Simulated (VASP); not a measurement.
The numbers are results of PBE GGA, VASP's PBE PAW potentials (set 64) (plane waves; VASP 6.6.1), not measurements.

The input files of a VASP run:

### KPOINTS
```
Automatic mesh
0
Gamma
5 5 5
0 0 0
```

INCAR:
```
SYSTEM = SiS2
PREC = Accurate
ENCUT = 400
EDIFF = 1E-6
NELM = 100
ALGO = Normal
LREAL = .FALSE.
LASPH = .TRUE.
ISMEAR = 0
SIGMA = 0.05
GGA = PE
LWAVE = .FALSE.
LCHARG = .FALSE.
IBRION = 2
ISIF = 3
NSW = 60
EDIFFG = -0.02
```

**POSCAR**
```
SiS2
1.0
 -2.7962241117   3.1049284727   5.4734921731
  2.7962241117  -3.1049284727   5.4734921731
  2.7962241117   3.1049284727  -5.4734921731
Si S
2 4
direct
  0.0000000000   0.7500000000   0.7500000000
  0.0000000000   0.2500000000   0.2500000000
  0.7093638416   0.8944177568   0.8149460848
  0.0794716720   0.3944177568   0.6850539152
  0.9205283280   0.6055822432   0.3149460848
  0.2906361584   0.1055822432   0.1850539152
```

POTCAR, in this order: Si S (PBE.64 set). Program: vasp_std.

Output

File OSZICAR:
```
       N       E                     dE             d eps       ncg     rms          rms(c)
DAV:   1     0.162518278914E+03    0.16252E+03   -0.10966E+04  1080   0.105E+03
DAV:   2    -0.173696949390E+02   -0.17989E+03   -0.17270E+03  1568   0.202E+02
DAV:   3    -0.320855790387E+02   -0.14716E+02   -0.14632E+02  1300   0.673E+01
DAV:   4    -0.324535404422E+02   -0.36796E+00   -0.36725E+00  1428   0.122E+01
DAV:   5    -0.324633314690E+02   -0.97910E-02   -0.97880E-02  1396   0.199E+00    0.177E+01
DAV:   6    -0.315783251880E+02    0.88501E+00   -0.15281E+00  1272   0.590E+00    0.104E+01
DAV:   7    -0.314479278949E+02    0.13040E+00   -0.11946E+00  1192   0.528E+00    0.277E+00
DAV:   8    -0.314440166759E+02    0.39112E-02   -0.12397E-01  1260   0.205E+00    0.816E-01
DAV:   9    -0.314439818346E+02    0.34841E-04   -0.46664E-03  1264   0.432E-01    0.454E-01
DAV:  10    -0.314442452953E+02   -0.26346E-03   -0.16015E-03  1392   0.234E-01    0.940E-02
DAV:  11    -0.314442730671E+02   -0.27772E-04   -0.14127E-04  1260   0.810E-02    0.922E-02
DAV:  12    -0.314442732469E+02   -0.17982E-06   -0.28987E-05  1272   0.287E-02    0.339E-02
DAV:  13    -0.314442870660E+02   -0.13819E-04   -0.22478E-05  1212   0.302E-02    0.301E-02
DAV:  14    -0.314442865538E+02    0.51223E-06   -0.12025E-06   852   0.752E-03
   1 F= -.31444287E+02 E0= -.31444287E+02  d E =-.314443E+02
       N       E                     dE             d eps       ncg     rms          rms(c)
DAV:   1    -0.314444917087E+02   -0.20464E-03   -0.68628E-03  1136   0.467E-01    0.824E-02
DAV:   2    -0.314444137028E+02    0.78006E-04   -0.38019E-04  1352   0.126E-01    0.309E-02
DAV:   3    -0.314443979801E+02    0.15723E-04   -0.75555E-05  1320   0.447E-02    0.167E-02
DAV:   4    -0.314443959215E+02    0.20586E-05   -0.70588E-06  1284   0.163E-02    0.825E-03
DAV:   5    -0.314443962195E+02   -0.29800E-06   -0.21949E-06   776   0.935E-03
   2 F= -.31444396E+02 E0= -.31444396E+02  d E =-.109666E-03
```

OUTCAR:
```
------------------------ aborting loop because EDIFF is reached ----------------------------------------
  FORCE on cell =-STRESS in cart. coord.  units (eV):
  Direction    XX          YY          ZZ          XY          YZ          ZX
  --------------------------------------------------------------------------------------
  Total        0.0179108      0.0772739      0.0229271      0.0000000     -0.0000000      0.0000000
  in kB        0.1510582      0.6517202      0.1933645      0.0000000     -0.0000000      0.0000000
  external PRESSURE =       0.3320476 kB  Pullay stress =       0.0000000 kB
  volume of cell :      189.97
      direct lattice vectors                 reciprocal lattice vectors
    -2.793339460  3.106354069  5.473278049     0.000000000  0.160960402  0.091352932
     2.793339460 -3.106354069  5.473278049     0.178997221  0.000000000  0.091352932
     2.793339460  3.106354069 -5.473278049     0.178997221  0.160960402  0.000000000
 POSITION                                       TOTAL-FORCE (eV/Angst)
 -----------------------------------------------------------------------------------
      1.39667      3.10635      5.47328         0.000000     -0.000000     -0.000000
     -1.39667      3.10635      5.47328        -0.000000     -0.000000     -0.000000
      2.79334      1.95628      4.31786        -0.000000     -0.011768      0.001477
      2.79334      1.15008     -1.15542        -0.000000      0.011768      0.001477
     -0.00000      1.95628      6.62870         0.000000     -0.011768     -0.001477
     -0.00000      1.15008      1.15542         0.000000      0.011768     -0.001477
 -----------------------------------------------------------------------------------
    total drift:                               -0.000000      0.000000     -0.000000
  FREE ENERGIE OF THE ION-ELECTRON SYSTEM (eV)
  ---------------------------------------------------
  free  energy   TOTEN  =       -31.4443962195 eV

  energy  without entropy=      -31.4443962195  energy(sigma->0) =      -31.44439622

 reached required accuracy - stopping structural energy minimisation
```
(Selected blocks of OUTCAR.)

File CONTCAR:
```
SiS2
   1.00000000000000
    -2.7933394599496144    3.1063540692951221    5.4732780494735280
     2.7933394599496144   -3.1063540692951221    5.4732780494735280
     2.7933394599496144    3.1063540692951221   -5.4732780494735280
  Si              S
     2     4
Direct
     1.0000000000000000    0.7500000000000000    0.7500000000000000
     1.0000000000000000    0.2500000000000000    0.2500000000000000
     0.7093322450112872    0.8944492448215351    0.8148830001897521
     0.0795662446317758    0.3944492448215350    0.6851169998102479
     0.9204337553682242    0.6055507551784649    0.3148830001897521
     0.2906677549887128    0.1055507551784650    0.1851169998102478
```

### OUTCAR
```
 val. band max:        0.2005391959   @ k =   0.4000  -0.2000   0.2000

 cond. band min:       3.3430874622   @ k =  -0.4000   0.4000   0.4000


 Fermi energy:         0.4561151697

 k-point     1 :       0.0000    0.0000    0.0000
  band No.  band energies     occupation
      1     -14.1091      2.00000
      2     -12.1497      2.00000
      3     -11.6041      2.00000
      4     -11.5956      2.00000
      5      -7.2468      2.00000
      6      -5.4257      2.00000
      7      -4.3565      2.00000
      8      -3.4452      2.00000
      9      -3.3437      2.00000
     10      -2.2914      2.00000
     11      -2.2714      2.00000
     12      -1.4506      2.00000
     13      -1.4479      2.00000
     14      -0.8376      2.00000
     15      -0.8002      2.00000
     16       0.0514      2.00000
     17       4.1386      0.00000
     18       4.2318      0.00000
     19       4.3336      0.00000
     20       5.3225      0.00000

 k-point     2 :       0.2000    0.0000   -0.0000
  band No.  band energies     occupation
      1     -14.0983      2.00000
      2     -12.1490      2.00000
      3     -11.6255      2.00000
      4     -11.6045      2.00000
      5      -7.2482      2.00000
      6      -5.3601      2.00000
      7      -4.3532      2.00000
      8      -3.4205      2.00000
      9      -3.3488      2.00000
     10      -2.3023      2.00000
     11      -2.2455      2.00000
     12      -1.4772      2.00000
     13      -1.3634      2.00000
     14      -1.0721      2.00000
     15      -0.8377      2.00000
     16       0.1079      2.00000
     17       4.2124      0.00000
     18       4.4416      0.00000
     19       4.5404      0.00000
     20       5.1376      0.00000

 k-point     3 :       0.4000    0.0000   -0.0000
  band No.  band energies     occupation
      1     -14.0806      2.00000
      2     -12.1473      2.00000
      3     -11.6653      2.00000
      4     -11.6141      2.00000
      5      -7.2506      2.00000
...
```

Without a dispersion term in the relaxation, distances and binding between the weakly bound layers, chains or molecules are unreliable, and so is what depends on them.

The compound is SiS2 in the sg72 structure. This run relaxes it. Symmetry was kept, so distortions that lower it aren't found. The start is the result of an earlier pass.
